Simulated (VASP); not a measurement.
Level of theory: HSE06 screened hybrid, VASP's PBE PAW potentials (set 64) (plane waves; VASP).

The input files of a VASP run:

### INCAR
```
# general
SYSTEM   = Ga32As33
PREC     = Normal
ENCUT    = 400
LREAL    = Auto
LASPH    = .True.
ISYM     = 0
NELECT   = 259.0

# electronic loop
EDIFF    = 1E-5
NELM     = 50
NELMIN   = 4
ALGO     = Normal
LMAXMIX  = 4

# smearing
ISMEAR   = 0
SIGMA    = 0.05

# functional
GGA      = PE
LHFCALC  = .True.
AEXX     = 0.25
HFSCREEN = 0.2
PRECFOCK = Fast

# spin
ISPIN    = 2
MAGMOM   = 65*0.0154
NUPDOWN  = 1

# ions
ISIF     = 0

# output
LWAVE    = .False.
LCHARG   = .False.
LORBIT   = 10
```

POSCAR:
```
Ga32As33
1
   11.5222104216     0.0000000000     0.0000000000
    0.0000000000    11.5222104216     0.0000000000
    0.0000000000     0.0000000000    11.5222104216
Ga As
32 33
Direct
  0.4991513591   0.9970993180   0.9972182404
  0.7531019118   0.2509478178   0.9972103927
  0.7531236337   0.9970738385   0.2510385337
  0.9981987604   0.9983266323   0.9982912046
  0.2468653962   0.2468957110   0.0003236980
  0.5031077154   0.5029299873   0.0003752795
  0.7516834034   0.7516626517   0.9983558623
  0.2468486940   0.9994619214   0.2471375973
  0.5122724383   0.2372024814   0.2383260025
  0.7499198927   0.5028264085   0.2472251876
  0.5028682574   0.9993999049   0.5031052260
  0.7500632239   0.2469926661   0.5033794835
  0.7514803116   0.9984270226   0.7515875253
  0.9966770710   0.4990178245   0.9971041525
  0.2509809064   0.7530575924   0.9969449250
  0.0000098736   0.2469192540   0.2471693205
  0.2370555991   0.5126222447   0.2375121918
  0.5032582668   0.7500983862   0.2470322492
  0.9970761582   0.9972361447   0.4993030205
  0.2384631609   0.2376141876   0.5124923151
  0.5124014760   0.5124240257   0.5129116084
  0.7532698241   0.7529085995   0.4991208863
  0.2507867115   0.9971642201   0.7532084711
  0.5030810421   0.2470827053   0.7505818542
  0.7529644574   0.4990866503   0.7532770585
  0.9964954944   0.7530133222   0.2511024387
  0.9999508317   0.5028789095   0.5033110090
  0.2466351291   0.7501420383   0.5034981644
  0.9970996593   0.2508562376   0.7530942129
  0.2468546139   0.5028627291   0.7506457386
  0.4990069047   0.7529651573   0.7535285011
  0.9982024694   0.7517489166   0.7517980498
  0.6333943898   0.1168022879   0.1169357298
  0.8749950549   0.3749622476   0.1265560587
  0.8749777529   0.1264270995   0.3751990187
  0.1225375490   0.1224602281   0.1229708607
  0.3749539237   0.3749297141   0.1263963890
  0.6274363659   0.6271981154   0.1228905260
  0.8748898976   0.8750664234   0.1242679195
  0.3748808985   0.1255103470   0.3751185285
  0.6239802499   0.3749612796   0.3751977097
  0.8749685681   0.6234463894   0.3751648392
  0.6268916874   0.1226287005   0.6274260506
  0.8749652598   0.3749718806   0.6239908039
  0.8749317175   0.1242934327   0.8749991382
  0.1162096818   0.6337796690   0.1163793113
  0.3750395132   0.8748919818   0.1262746721
  0.1259926877   0.3749459902   0.3751919395
  0.3749336951   0.6241418500   0.3751686784
  0.6239480877   0.8748899238   0.3751209360
  0.1169858912   0.1170471240   0.6333414686
  0.3749791180   0.3750788537   0.6244837248
  0.6336264197   0.6337069186   0.6338113684
  0.8750220523   0.8750873774   0.6257675322
  0.3749759399   0.1263512043   0.8752844918
  0.6238086631   0.3750276691   0.8753243308
  0.8749522690   0.6257771132   0.8750434084
  0.1259991550   0.8748530232   0.3751629630
  0.1225844981   0.6271135500   0.6277189882
  0.3749237322   0.8748603887   0.6240883124
  0.1261193279   0.3748843547   0.8753272412
  0.3750519183   0.6235261637   0.8752945883
  0.6257413912   0.8750793568   0.8751632360
  0.1242264825   0.8750371679   0.8750692280
  0.3750665139   0.3760946677   0.3746666070
```

**KPOINTS**
```
Automatic mesh
0
Gamma
1 1 1
0 0 0
```

POTCAR, in this order: Ga As (PBE.64 set). Program: vasp_gam. Read from the step before: WAVECAR.

The run wrote:

File OSZICAR:
```
       N       E                     dE             d eps       ncg     rms          rms(c)
DAV:   1    -0.319227612516E+03   -0.31923E+03   -0.22437E+01   660   0.124E+01    0.137E+01
DAV:   2    -0.319348450757E+03   -0.12084E+00   -0.61697E-01   726   0.132E+00    0.904E+00
DAV:   3    -0.319292789866E+03    0.55661E-01   -0.61190E-02   729   0.442E-01    0.536E+00
DAV:   4    -0.319274527271E+03    0.18263E-01   -0.23871E-02   753   0.245E-01    0.306E+00
DAV:   5    -0.319267906238E+03    0.66210E-02   -0.43543E-03   759   0.114E-01    0.174E+00
DAV:   6    -0.319265694578E+03    0.22117E-02   -0.15219E-03   726   0.678E-02    0.963E-01
DAV:   7    -0.319264946016E+03    0.74856E-03   -0.38517E-04   729   0.367E-02    0.530E-01
DAV:   8    -0.319264700587E+03    0.24543E-03   -0.12210E-04   720   0.219E-02    0.288E-01
DAV:   9    -0.319264632591E+03    0.67996E-04   -0.45986E-05   621   0.133E-02    0.155E-01
DAV:  10    -0.319264617262E+03    0.15329E-04   -0.12708E-05   399   0.764E-03    0.848E-02
DAV:  11    -0.319264616845E+03    0.41674E-06   -0.56453E-06   387   0.497E-03
   1 F= -.31926462E+03 E0= -.31926461E+03  d E =-.139633E-04  mag=     1.0000
```

### OUTCAR
```
------------------------ aborting loop because EDIFF is reached ----------------------------------------
  volume of cell :     1529.70
      direct lattice vectors                 reciprocal lattice vectors
    11.522210422  0.000000000  0.000000000     0.086788903  0.000000000  0.000000000
     0.000000000 11.522210422  0.000000000     0.000000000  0.086788903  0.000000000
     0.000000000  0.000000000 11.522210422     0.000000000  0.000000000  0.086788903
  FREE ENERGIE OF THE ION-ELECTRON SYSTEM (eV)
  ---------------------------------------------------
  free  energy   TOTEN  =      -319.2646168454 eV

  energy  without entropy=     -319.2646028821  energy(sigma->0) =     -319.26460986

  exchange ACFDT corr.  =         0.00000000  see jH, gK, PRB 81, 115126

 total charge

# of ion       s       p       d       tot
------------------------------------------
    1        1.093   1.179   0.136   2.409
    2        1.093   1.180   0.137   2.409
    3        1.093   1.180   0.137   2.409
    4        1.091   1.192   0.140   2.423
    5        1.095   1.155   0.133   2.383
    6        1.095   1.156   0.133   2.385
    7        1.091   1.192   0.140   2.423
    8        1.095   1.157   0.133   2.385
    9        1.131   1.097   0.140   2.368
   10        1.095   1.158   0.133   2.386
   11        1.095   1.157   0.133   2.385
   12        1.095   1.155   0.133   2.383
   13        1.090   1.191   0.140   2.422
   14        1.093   1.180   0.137   2.410
   15        1.093   1.180   0.137   2.410
   16        1.095   1.157   0.133   2.385
   17        1.132   1.092   0.139   2.364
   18        1.096   1.155   0.133   2.384
   19        1.093   1.179   0.136   2.408
   20        1.130   1.098   0.140   2.369
   21        1.131   1.093   0.139   2.364
   22        1.093   1.180   0.137   2.410
   23        1.093   1.179   0.136   2.409
   24        1.095   1.157   0.133   2.385
   25        1.093   1.181   0.137   2.410
   26        1.093   1.180   0.137   2.409
   27        1.095   1.156   0.133   2.385
   28        1.096   1.155   0.133   2.383
   29        1.093   1.180   0.137   2.410
   30        1.095   1.157   0.133   2.386
   31        1.093   1.180   0.137   2.410
   32        1.091   1.192   0.140   2.423
   33        1.228   1.614   0.027   2.869
   34        1.221   1.604   0.025   2.850
   35        1.221   1.603   0.025   2.849
   36        1.215   1.626   0.026   2.867
   37        1.239   1.548   0.025   2.813
   38        1.215   1.627   0.026   2.868
   39        1.216   1.626   0.027   2.870
   40        1.239   1.550   0.025   2.814
   41        1.239   1.549   0.025   2.813
   42        1.221   1.604   0.025   2.850
   43        1.215   1.626   0.026   2.867
   44        1.221   1.604   0.025   2.850
   45        1.216   1.626   0.027   2.869
   46        1.229   1.613   0.027   2.868
   47        1.221   1.603   0.025   2.849
   48        1.239   1.548   0.025   2.813
   49        1.240   1.546   0.025   2.812
   50        1.221   1.604   0.025   2.850
   51        1.228   1.614   0.027   2.869
   52        1.239   1.549   0.025   2.813
   53        1.228   1.613   0.027   2.868
   54        1.216   1.626   0.027   2.869
   55        1.221   1.603   0.025   2.849
   56        1.221   1.604   0.025   2.850
   57        1.216   1.627   0.027   2.870
   58        1.221   1.603   0.025   2.849
   59        1.215   1.626   0.026   2.867
   60        1.221   1.603   0.025   2.849
   61        1.221   1.604   0.025   2.850
   62        1.221   1.604   0.025   2.850
   63        1.216   1.626   0.027   2.869
   64        1.216   1.626   0.027   2.869
   65        1.405   1.142   0.073   2.620
--------------------------------------------------
tot         75.705  89.572   5.255 170.532

 magnetization (x)

# of ion       s       p       d       tot
------------------------------------------
    1        0.017   0.001  -0.000   0.018
    2        0.017   0.001  -0.000   0.017
    3        0.017   0.001  -0.000   0.018
    4        0.012   0.000  -0.000   0.012
    5        0.013   0.000  -0.000   0.013
    6        0.013   0.000  -0.000   0.013
    7        0.012   0.000  -0.000   0.012
    8        0.013   0.000  -0.000   0.013
    9        0.028   0.003   0.001   0.032
   10        0.013   0.000  -0.000   0.013
   11        0.013   0.000  -0.000   0.013
   12        0.013   0.000  -0.000   0.013
   13        0.012   0.000  -0.000   0.012
   14        0.017   0.001  -0.000   0.018
   15        0.017   0.001  -0.000   0.018
   16        0.013   0.000  -0.000   0.013
   17        0.029   0.003   0.001   0.032
   18        0.013   0.000  -0.000   0.013
   19        0.017   0.001  -0.000   0.018
   20        0.028   0.003   0.001   0.031
...
```
(Selected blocks of OUTCAR.)

File OUTCAR:
```
 val. band max:        2.7929545018   @ k =   0.0000   0.0000   0.0000

 cond. band min:       3.0217332392   @ k =   0.0000   0.0000   0.0000


 Fermi energy:         2.9311300773

 spin component 1

 k-point     1 :       0.0000    0.0000    0.0000
  band No.  band energies     occupation
      1     -12.6855      1.00000
      2     -11.3364      1.00000
      3     -10.7020      1.00000
      4     -10.7007      1.00000
      5     -10.7006      1.00000
      6     -10.6033      1.00000
      7     -10.6028      1.00000
      8     -10.1915      1.00000
      9     -10.1769      1.00000
     10     -10.1755      1.00000
     11     -10.1734      1.00000
     12     -10.0076      1.00000
     13     -10.0054      1.00000
     14     -10.0041      1.00000
     15      -9.9516      1.00000
     16      -9.9513      1.00000
     17      -9.9036      1.00000
     18      -9.9031      1.00000
     19      -9.9025      1.00000
     20      -9.8988      1.00000
     21      -9.8067      1.00000
     22      -9.8064      1.00000
     23      -9.8059      1.00000
     24      -9.2506      1.00000
     25      -9.2184      1.00000
     26      -9.2173      1.00000
     27      -9.1084      1.00000
     28      -9.1069      1.00000
     29      -9.1061      1.00000
     30      -9.0269      1.00000
     31      -9.0158      1.00000
     32      -9.0152      1.00000
     33      -8.5338      1.00000
     34      -5.4594      1.00000
     35      -5.4539      1.00000
     36      -5.4477      1.00000
     37      -4.9965      1.00000
     38      -4.9960      1.00000
     39      -4.9945      1.00000
     40      -4.9034      1.00000
     41      -4.9026      1.00000
     42      -4.9021      1.00000
     43      -4.9015      1.00000
     44      -4.9012      1.00000
     45      -4.9012      1.00000
     46      -4.6089      1.00000
     47      -4.0038      1.00000
     48      -4.0019      1.00000
     49      -4.0012      1.00000
...
```

The cell is charged, with a uniform compensating background. The supercell is sampled at Γ alone, which is coarse: total energies, pressure and levels can be off, energies of defects by several tenths of an eV.

The cell is a supercell with a defect, built from GaAs (zinc blende): As_i, charge +2. The unpaired electron isn't bound at the defect: it is spread over the whole cell, with a moment of only -0.002 μB on the interstitial As (atom 65), as in a conduction-band state. So the run describes an As_i close to +3 with an electron in the conduction band, and the small gap between the band edges printed above isn't that of GaAs. The cell's shape comes from a PBE relaxation.
